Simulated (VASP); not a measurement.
## A metal, barrier and metal stack: Zr/MoSe2/ZrC

Aim: relax the stack and read the potential and the states layer by layer.

Calculated with VASP 6.6.1; PBE, no spin polarisation; plane waves and PAW (Zr_sv, Se, Mo, C).

This is a report of a sequence of runs, with most program output left out.

**1. Starting point**

The cell holds 14 atoms: 6 Zr, 4 Se, 2 Mo and 2 C. Cell: a = 3.230 Å, b = 3.230 Å, c = 43.527 Å, α = 90.0°, β = 90.0°, γ = 120.0°. It derives from  (Zr/MoSe2/ZrC). Vacuum lies along c.

Coordinates:

```cif
data_structure
_symmetry_space_group_name_H-M 'P 1'
_symmetry_Int_Tables_number 1
_cell_length_a 3.2300
_cell_length_b 3.2300
_cell_length_c 43.5268
_cell_angle_alpha 90.000
_cell_angle_beta 90.000
_cell_angle_gamma 120.000
_cell_volume 393.27
loop_
_atom_site_label
_atom_site_type_symbol
_atom_site_fract_x
_atom_site_fract_y
_atom_site_fract_z
_atom_site_occupancy
Zr1 Zr 0.33333 0.66667 0.18379 1
Zr2 Zr 0.00000 0.00000 0.24318 1
Zr3 Zr 0.33333 0.66667 0.30257 1
Zr4 Zr 0.00000 0.00000 0.36196 1
Zr5 Zr 0.66667 0.33333 0.72051 1
Zr6 Zr 0.33333 0.66667 0.78431 1
Se7 Se 0.00000 0.00000 0.42859 1
Se8 Se 0.00000 0.00000 0.50532 1
Se9 Se 0.66667 0.33333 0.57715 1
Se10 Se 0.66667 0.33333 0.65389 1
Mo11 Mo 0.66667 0.33333 0.46695 1
Mo12 Mo 0.33333 0.66667 0.61552 1
C13 C 0.00000 0.00000 0.75241 1
C14 C 0.66667 0.33333 0.81621 1
```

**2. Surface relaxation**

All atoms relax at the fixed cell.

File INCAR:

```
SYSTEM = Zr3MoCSe2
PREC = Normal
ENCUT = 400
EDIFF = 1E-05
NELM = 120
ISMEAR = -1
SIGMA = 0.1
LREAL = Auto
ALGO = Fast
GGA = PE
NBANDS = 72
LORBIT = 11
LWAVE = .FALSE.
LCHARG = .FALSE.
KPAR = 4
IBRION = 2
NSW = 60
ISIF = 2
EDIFFG = -0.03
POTIM = 0.4
MAXMIX = 40
IDIPOL = 3
LDIPOL = .TRUE.
DIPOL = 0.5 0.5 0.529
```

File POSCAR:

```
Zr3MoCSe2
1.0
    3.2300000000      0.0000000000      0.0000000000
   -1.6150000000      2.7972620542      0.0000000000
    0.0000000000      0.0000000000     43.5267839206
Zr Se Mo C
6 4 2 2
Direct
    0.3333333300      0.6666666700      0.1837948794
    0.0000000000      0.0000000000      0.2431835998
    0.3333333300      0.6666666700      0.3025723202
    0.0000000000      0.0000000000      0.3619610406
    0.6666666700      0.3333333300      0.7205142177
    0.3333333300      0.6666666700      0.7843081530
    0.0000000000      0.0000000000      0.4285866843
    0.0000000000      0.0000000000      0.5053210465
    0.6666666700      0.3333333300      0.5771542118
    0.6666666700      0.3333333300      0.6538885740
    0.6666666700      0.3333333300      0.4669538654
    0.3333333300      0.6666666700      0.6155213929
    0.0000000000      0.0000000000      0.7524111854
    0.6666666700      0.3333333300      0.8162051206
```

File KPOINTS:

```
Automatic mesh
0
Gamma
9 9 1
0 0 0
```

PAW data sets: Zr_sv, Se, Mo and C (PBE family, release 64).

On the command line:

```console
$ mpirun -np 4 vasp_std
```

Run time: 42 min. Hardware: 4 MPI ranks of AMD EPYC 7R43, shared host; peak memory 1.3 GiB.

Step by step (22 of 60):

```tsv
step	energy less that of the first step (eV)	largest force (eV/Å)
1	0.0000	1.3761
4	-0.4581	1.0322
7	-0.6191	0.2690
9	-0.6316	0.1989
12	-0.6530	0.2927
15	-0.6608	0.2670
18	-0.6766	0.1176
21	-0.6784	0.0811
23	-0.6789	0.0548
26	-0.6796	0.0649
29	-0.6809	0.1111
32	-0.6829	0.0744
35	-0.6837	0.1261
38	-0.6851	0.0992
40	-0.6886	0.1202
43	-0.6897	0.1407
46	-0.6923	0.0719
49	-0.6950	0.0626
52	-0.6955	0.1294
54	-0.6971	0.0572
57	-0.6977	0.0851
60	-0.6978	0.0497
```

The atoms that moved most (Å):

```tsv
atom	dx	dy	dz	length
Se10	0.000	0.000	0.359	0.359
Mo12	0.000	0.000	0.299	0.299
Zr5	0.000	0.000	0.291	0.291
Se7	0.000	0.000	-0.291	0.291
Zr6	0.000	0.000	0.284	0.284
Se9	0.000	0.000	0.266	0.266
Mo11	0.000	0.000	-0.228	0.228
Zr2	0.000	0.000	-0.213	0.213
```

Final coordinates:

```
Zr Se Mo C
1.0
     3.23000    0.00000    0.00000
    -1.61500    2.79726    0.00000
     0.00000    0.00000   43.52678
Zr Se Mo C
6 4 2 2
Direct
  0.33333 0.66667 0.18212
  0.00000 0.00000 0.23829
  0.33333 0.66667 0.29921
  0.00000 0.00000 0.35762
  0.66667 0.33333 0.72721
  0.33333 0.66667 0.79082
  0.00000 0.00000 0.42191
  0.00000 0.00000 0.50077
  0.66667 0.33333 0.58327
  0.66667 0.33333 0.66214
  0.66667 0.33333 0.46172
  0.33333 0.66667 0.62239
  0.00000 0.00000 0.75200
  0.66667 0.33333 0.81291
```

The run used up its steps with a largest force of 0.05 eV/Å at its last finished step, so it is continued.

**3. Going on with the relaxation**

The relaxation goes on from its last finished geometry.

Edit INCAR of step 2 so:

```diff
@@ -15,3 +15,3 @@
 KPAR = 4
-IBRION = 2
+IBRION = 1
 NSW = 60
@@ -19,3 +19,3 @@
 EDIFFG = -0.03
-POTIM = 0.4
+POTIM = 0.3
 MAXMIX = 40
```

File POSCAR:

```
Zr3MoCSe2
1.0
    3.2300000000      0.0000000000      0.0000000000
   -1.6150000000      2.7972620542      0.0000000000
    0.0000000000      0.0000000000     43.5267839206
Zr Se Mo C
6 4 2 2
Direct
    0.3333333300      0.6666666700      0.1821170604
    0.0000000000      0.0000000000      0.2382932222
    0.3333333300      0.6666666700      0.2992145227
    0.0000000000      0.0000000000      0.3576178529
    0.6666666700      0.3333333300      0.7272098118
    0.3333333300      0.6666666700      0.7908215870
    0.0000000000      0.0000000000      0.4219067312
    0.0000000000      0.0000000000      0.5007655801
    0.6666666700      0.3333333300      0.5832658135
    0.6666666700      0.3333333300      0.6621417593
    0.6666666700      0.3333333300      0.4617216977
    0.3333333300      0.6666666700      0.6223944384
    0.0000000000      0.0000000000      0.7519971600
    0.6666666700      0.3333333300      0.8129090544
```

KPOINTS is that of step 2.

On the command line:

```console
$ mpirun -np 4 vasp_std
```

Elapsed: 13 min, on 4 MPI ranks; peak memory 1.2 GiB.

This run has no spin polarisation, although Mo can carry a moment. LASPH is off, so gradient terms of the non-spherical density inside the spheres are left out; for open d or f shells this can shift gaps and moments. The data set Mo keeps the semicore shell frozen, which is cheaper and a little less accurate. The run keeps the 6 symmetry operations of its start, so it cannot find a distortion of lower symmetry.

Step by step:

```tsv
step	energy less that of the first step (eV)	largest force (eV/Å)
1	0.0000	0.9682
2	0.2855	0.4168
3	0.2781	0.2281
4	0.2759	0.1655
5	0.2735	0.0369
6	0.2734	0.0337
7	0.2732	0.0289
```

The relaxed structure:

```
Zr Se Mo C
1.0
     3.23000    0.00000    0.00000
    -1.61500    2.79726    0.00000
     0.00000    0.00000   43.52678
Zr Se Mo C
6 4 2 2
Direct
  0.33333 0.66667 0.18223
  0.00000 0.00000 0.23834
  0.33333 0.66667 0.29914
  0.00000 0.00000 0.35751
  0.66667 0.33333 0.72723
  0.33333 0.66667 0.79089
  0.00000 0.00000 0.42175
  0.00000 0.00000 0.50063
  0.66667 0.33333 0.58332
  0.66667 0.33333 0.66227
  0.66667 0.33333 0.46162
  0.33333 0.66667 0.62248
  0.00000 0.00000 0.75201
  0.66667 0.33333 0.81296
```

Numbers from this step:

* electronic cycles: 165
* electrons: 116
* free energy (TOTEN): -106.6525 eV
* energy at zero smearing: -106.4554 eV
* Fermi energy: 3.347 eV
* metallic: yes
* dipole moment: 0, 0, 0.1184 e·Å

The run ended after 7 ionic steps, 0.273 eV above its first step, once the forces on the free atoms met EDIFFG = -0.03. A relaxation can't climb like this, so the first step's electronic solution was spurious.

VASP counts the dipole in electrons times Å, so a positive number points the physical dipole along −c.

**4. Potential and states of the slab**

A static run writes the electrostatic potential without exchange and correlation (LVHAR), which is flat in the vacuum and gives the level to count from. The dipole correction cancels the field that unlike faces would set up across the vacuum.

File INCAR:

```
SYSTEM = Zr3MoCSe2
PREC = Normal
ENCUT = 400
EDIFF = 1E-06
NELM = 120
ISMEAR = -1
SIGMA = 0.1
LREAL = Auto
ALGO = Fast
GGA = PE
NBANDS = 90
LORBIT = 11
LWAVE = .FALSE.
LCHARG = .TRUE.
IDIPOL = 3
LDIPOL = .TRUE.
DIPOL = 0.5 0.5 0.529
LVHAR = .TRUE.
LVACPOTAV = .TRUE.
LELF = .TRUE.
NEDOS = 1500
```

File POSCAR:

```
Zr3MoCSe2
1.0
    3.2300000000      0.0000000000      0.0000000000
   -1.6150000000      2.7972620542      0.0000000000
    0.0000000000      0.0000000000     43.5267839206
Zr Se Mo C
6 4 2 2
Direct
    0.3333333300      0.6666666700      0.1822296594
    0.0000000000      0.0000000000      0.2383423028
    0.3333333300      0.6666666700      0.2991418440
    0.0000000000      0.0000000000      0.3575053931
    0.6666666700      0.3333333300      0.7272294311
    0.3333333300      0.6666666700      0.7908866862
    0.0000000000      0.0000000000      0.4217522786
    0.0000000000      0.0000000000      0.5006330229
    0.6666666700      0.3333333300      0.5833235536
    0.6666666700      0.3333333300      0.6622658413
    0.6666666700      0.3333333300      0.4616217402
    0.3333333300      0.6666666700      0.6224750943
    0.0000000000      0.0000000000      0.7520050899
    0.6666666700      0.3333333300      0.8129643542
```

KPOINTS is that of step 3.

On the command line:

```console
$ mpirun -np 4 vasp_std
```

Elapsed: 9.6 min, on 4 MPI ranks; peak memory 0.54 GiB; 34 min of CPU time.

Numbers from this step:

```
electronic cycles                          : 77
Fermi energy                               : 3.346 eV
DOS at the Fermi level                     : 12.27 states/eV/cell
dipole moment                              : 0, 0, 0.1188 e·Å
vacuum levels                              : 9.881, 7.502 eV
work functions of the upper and lower face : 6.534, 4.155 eV
```

The density of states has structure finer than the step of the table below, so its rows give means over 0.5 eV, whole bins alone (the curve runs from -12.0 to 7.97 eV). Peaks (eV: height): total -2.07: 15.4, 0.06: 12.5, 1.13: 16.5, 4.59: 12.0; Zr d -2.07: 3.74, 1.00: 5.52, 4.68: 7.83; Se p -6.09: 2.30, -5.06: 2.48, -3.31: 2.21, -2.67: 2.25; Mo d -6.05: 1.30, -1.60: 2.46, 1.17: 4.94; C s -9.59: 1.29, -8.05: 1.25.

The density of states by energy, zero at the Fermi level; means over each step; values in states/eV/cell:

```tsv
energy (eV)	total	Zr d	Se p	Mo d	C s	C p
-11.5	2.1e-4	0	0	0	8.6e-5	0
-11.0	0.0268	1.3e-4	3.3e-5	0	0.0101	5.0e-5
-10.5	0.383	0.00528	5.1e-4	0	0.147	9.7e-4
-10.0	1.23	0.0831	9.4e-4	1.2e-4	0.510	0.00259
-9.5	2.20	0.254	8.6e-4	1.4e-4	0.964	0.00320
-9.0	0.329	0.0290	1.6e-4	0	0.143	0.00221
-8.5	1.49	0.118	3.8e-4	0	0.658	0.0147
-8.0	2.16	0.249	2.5e-4	0	0.990	0.0191
-7.5	0.202	0.0224	0.00807	0.00233	0.0827	0.00147
-7.0	1.04	0.00418	0.345	0.105	0.00130	1.4e-4
-6.5	3.56	0.0180	1.19	0.503	0.00244	9.8e-4
-6.0	5.94	0.0328	2.03	1.13	0.00213	0.00205
-5.5	3.26	0.0309	1.14	0.608	0.00136	0.00503
-5.0	6.11	0.0846	2.04	1.05	0.00240	0.0145
-4.5	4.95	0.156	1.42	0.903	0.00923	0.120
-4.0	8.16	0.540	1.88	1.49	0.0343	0.456
-3.5	7.59	0.476	1.88	1.53	0.0159	0.332
-3.0	9.28	1.10	1.73	1.49	0.00898	0.639
-2.5	13.8	2.61	1.86	1.91	0.00745	1.09
-2.0	14.1	3.31	1.24	2.24	0.0120	1.07
-1.5	9.99	2.23	1.33	2.33	0.00282	0.169
-1.0	8.41	3.22	0.316	0.860	0.0117	0.363
-0.5	9.83	3.81	0.0700	0.418	0.0297	0.922
0.0	11.4	3.91	0.192	0.970	0.0294	0.907
0.5	10.1	4.10	0.242	0.949	0.0111	0.344
1.0	15.1	5.31	0.852	3.66	0.00429	0.212
1.5	14.8	4.56	1.24	4.50	0.00238	0.206
2.0	11.1	3.47	1.08	2.98	0.00353	0.214
2.5	10.0	3.55	1.28	2.13	0.00402	0.163
3.0	8.43	3.39	0.882	1.62	0.00582	0.124
3.5	6.96	3.95	0.318	0.497	0.0165	0.157
4.0	9.40	5.79	0.244	0.282	0.0310	0.368
4.5	11.6	7.42	0.323	0.311	0.0160	0.312
5.0	9.43	6.17	0.141	0.183	0.0250	0.245
5.5	7.93	4.17	0.115	0.189	0.0303	0.352
6.0	4.72	1.87	0.124	0.179	0.0182	0.197
6.5	4.18	1.50	0.0920	0.0837	0.0272	0.195
7.0	3.27	1.06	0.0503	0.0396	0.0613	0.204
7.5	1.46	0.468	0.0119	0.0107	0.0817	0.0804
```

The planar average of the electrostatic potential oscillates, so the rows of the table below give means over windows of 1 Å about each position, cut where the curve ends. Its maxima inside the range that stand out by 2 % of the span (Å: eV): 9.2: -0.735, 11.7: 0.0969, 14.3: -0.307, 17.1: 1.64, 19.2: -4.90, 20.9: -5.08, 23.6: 3.88, 26.3: -5.12, 27.9: -5.06, 30.0: 1.30, 33.4: -1.86. Its minima: 8.0: -18.4, 10.4: -18.2, 13.0: -18.2, 15.6: -18.3, 18.4: -11.6, 20.1: -8.56, 21.7: -11.5, 25.5: -11.6, 27.1: -8.68, 28.7: -11.8, 31.6: -18.3, 34.5: -17.4.

Zero at the Fermi level. Table of planar average of the electrostatic potential by height; means over each step:

height (Å), planar average of the electrostatic potential (eV) and a bar from the least value:
```
        0        6.5 ##############################
        1        5.8 #############################
        2        4.2 ###########################
        3        4.2 ###########################
        4        4.1 ###########################
        5        4.0 ###########################
        6        3.1 #########################
        7       -4.3 ################
        8      -16.1 
        9       -3.4 #################
       10      -13.2 ####
       11       -9.2 #########
       12       -3.1 #################
       13      -16.1 
       14       -3.8 ################
       15      -10.3 ########
       16      -12.6 #####
       17        0.6 ######################
       18       -8.2 ##########
       19       -7.8 ###########
       20       -7.8 ###########
       21       -7.2 ############
       22       -9.5 #########
       23        2.1 ########################
       24        3.0 #########################
       25       -7.7 ###########
       26       -8.1 ###########
       27       -7.9 ###########
       28       -7.1 ############
       29      -10.1 ########
       30        0.1 ######################
       31       -9.1 #########
       32      -15.1 #
       33       -5.0 ###############
       34      -11.8 ######
       35      -12.6 #####
       36        1.4 #######################
       37        6.3 ##############################
       38        6.5 ##############################
       39        6.5 ##############################
       40        6.5 ##############################
       41        6.5 ##############################
       42        6.5 ##############################
       43        6.5 ##############################
```

Density of states in the PAW spheres, an atom over height of the layer and energy from the Fermi level.

Ten even steps from '0' (0.00 states/eV) to '9' (1.31 states/eV), each cell a mean:
```
85670200303012
74570200504046
54550200104056
66650200002044
55441611400011
44442933920011
45552922912264
34432833826652
23213734835641
11113633633310
00003643632210
00003644634310
00002434532100
00003422320000
00005533550000
00002212330000
00004532430000
00004423540000
00001201220000
00000000110000
00000000000000
00000000000014
```
Columns: height of the layer (Å) from 7.9 to 35.4 (not evenly spaced); rows upwards: energy from the Fermi level (eV) from -7.9 to 0.5.

Valence density in the ca plane at fractional y = 0.333, with atoms of Zr and Se and Mo and C within 0.2 Å of it. It is the smooth field of the valence electrons, not physical close to the nuclei.

Ten steps, logarithmic in the rise over the least value, from '0' (0.0 e/Å³) to '9' (5.4 e/Å³), each cell a mean:
```
24555543334555543246775433334555431000000000
35555543335555554358997532234677642000000000
45513553345532554368998532234677642000000000
35555543335555554358997532234677642000000000
24555544344555543235665433334555421000000000
12334434443443322123344444345543210000000000
11233334443332221122334444455532210000000000
12344444443444322223444443345443210000000000
```
Columns run along c (16.0 Å, from fractional 0.56 to 0.92 of the cell), rows up along a (3.2 Å). Atoms in or near the plane, at fractional coordinates: Zr at (0.73, 0.67), Se at (0.58, 0.67), Se at (0.66, 0.67), C at (0.81, 0.67).

Electrostatic potential energy in the ca plane at fractional y = 0.333, with atoms of Zr and Se and Mo and C within 0.2 Å of it. With pseudopotentials it is smooth inside the atoms' cores, unlike the true potential.

Values in eV, 5 rows by 16 columns, each cell a mean:
```
 -7 -29  -1   0 -27 -12  -5 -37 -11   4  -1 -10   8  10  10  10
-20 -34  -5  -1 -34 -26 -14 -48 -23   5  -7 -29   6  10  10  10
 -7 -31  -1   0 -29 -13  -5 -38 -11   4  -1 -11   8  10  10  10
  5   2  -3  -4   2   4   4  -2   2   0 -11   4   9  10  10  10
  5   2  -3  -4   2   4   4  -1   2   0 -11   4   9  10  10  10
```
Columns run along c (16.0 Å, from fractional 0.56 to 0.92 of the cell; values clipped at the 3rd and 97th percentile), rows up along a (3.2 Å). Atoms in or near the plane, at fractional coordinates: Zr at (0.73, 0.67), Se at (0.58, 0.67), Se at (0.66, 0.67), C at (0.81, 0.67).

ELF in the ca plane at fractional y = 0.333, with atoms of Zr and Se and Mo and C within 0.2 Å of it. It is the smooth field of the valence electrons, not physical close to the nuclei.

Ten even steps from '0' (0.00) to '9' (0.93), each cell a mean:
```
79988852236888884115653233112578875300000000
99977863237877996148887312235766786440000000
99855763237755897258888401246731687530000000
99977863237878996138887212235777886410000000
78888752226888874114543243112478875310000000
23455422212455432111124674123223331100000000
00122211211222111122246774234211100100000000
24566422223566532111124664112224442200000000
```
Columns run along c (16.0 Å, from fractional 0.56 to 0.92 of the cell), rows up along a (3.2 Å). Atoms in or near the plane, at fractional coordinates: Zr at (0.73, 0.67), Se at (0.58, 0.67), Se at (0.66, 0.67), C at (0.81, 0.67).

The map of layer states is cut here 0.5 eV above the Fermi level, so it leaves out the states above that.

The vacuum level lies 6.53 eV above the Fermi level at the upper face; the two faces differ by 2.38 eV, the step that the slab's dipole of 0.119 e·Å makes.

VASP counts the dipole in electrons times Å, so a positive number points the physical dipole along −c.

The program found no field-free point at its default tolerance, and its printed vacuum level lies off the flat part of the planar average, by 0.00 eV at the upper face; the levels here are read from the flat part.

On this mesh the fine structure of the density of states is sampling noise, and high empty states may be cut by the number of bands.

**5. Derived quantities**

This step: slab, PBE; plane waves and PAW (VASP 6.6.1).

Derived from the runs above.

**6. Slab, other settings: ALGO = "Normal"**

This step: PBE, no spin polarisation; plane waves and PAW (Zr_sv, Se, Mo, C) (VASP 6.6.1).

The run is repeated with some settings moved, to see what they change.

File INCAR:

```
SYSTEM = Zr3MoCSe2
PREC = Normal
ENCUT = 400
EDIFF = 1E-05
NELM = 120
ISMEAR = -1
SIGMA = 0.1
LREAL = Auto
ALGO = Normal
GGA = PE
NBANDS = 72
LORBIT = 11
LWAVE = .FALSE.
LCHARG = .FALSE.
KPAR = 4
IDIPOL = 3
LDIPOL = .TRUE.
DIPOL = 0.5 0.5 0.529
LVHAR = .TRUE.
LVACPOTAV = .TRUE.
```

POSCAR is that of step 4.

KPOINTS is that of step 4.

On the command line:

```console
$ mpirun -np 4 vasp_std
```

It took 5.6 min on 4 MPI ranks; peak memory 1.2 GiB.

ALGO acts on the way to self-consistency or on speed; a fully converged result doesn't depend on them, though slow mixing can meet EDIFF with the stress still off.

Numbers from this step:

* electronic cycles: 67
* energy at zero smearing: -106.4555 eV
* Fermi energy: 3.345 eV
* dipole moment: 0, 0, 0.1192 e·Å
* vacuum levels: 9.873, 7.478 eV
* work functions of the upper and lower face: 6.527, 4.133 eV

Settings moved on purpose: ALGO = Normal.

Against the run that it repeats, EDIFF and NBANDS also differ.

Side by side:

```tsv
quantity	this run	the run it repeats	difference
energy at zero smearing (eV)	-106.46	-106.46	-5.8e-5
free energy (TOTEN) (eV)	-106.65	-106.65	1.8e-5
Fermi energy (eV)	3.3455	3.3465	-1.0e-3
electronic cycles	67	77	-10
```

The energy stays within 0.1 meV an atom.

**7. What came out**

| Property | Result |
| --- | --- |
| work function of the clean slab | 6.53 eV |
| work function of the lower face | 4.16 eV |

**Reading.** The work function is 6.53 eV at the upper face and 4.16 eV at the lower. At the Fermi level the layers hold between 0.043 and 0.94 states/eV an atom; the least lies at a height of 21.8 Å. The atom that ends on top (C) moved inwards by 0.14 Å, counted from the mean of all atoms. The cell in the plane was kept as given and was not relaxed here.

[Lines on the potential files, build, host, timing and source positions are cut from VASP's logs without a mark.]

[Logs are printed without paths, hosts, clocks, repeated set-up lines and the standing remarks that a program may print on its own settings, such as how far it seeks lower states.]

[Hosts, paths, dates, database ids (printed as entryN), source tags and the programs' standing remarks are cut or masked in the printed files.]

[Runs that stopped without an error message from VASP are left out.]

[In band tables of VASP the shares of atoms and orbitals are scaled to a sum of 1 inside the atoms' spheres.]
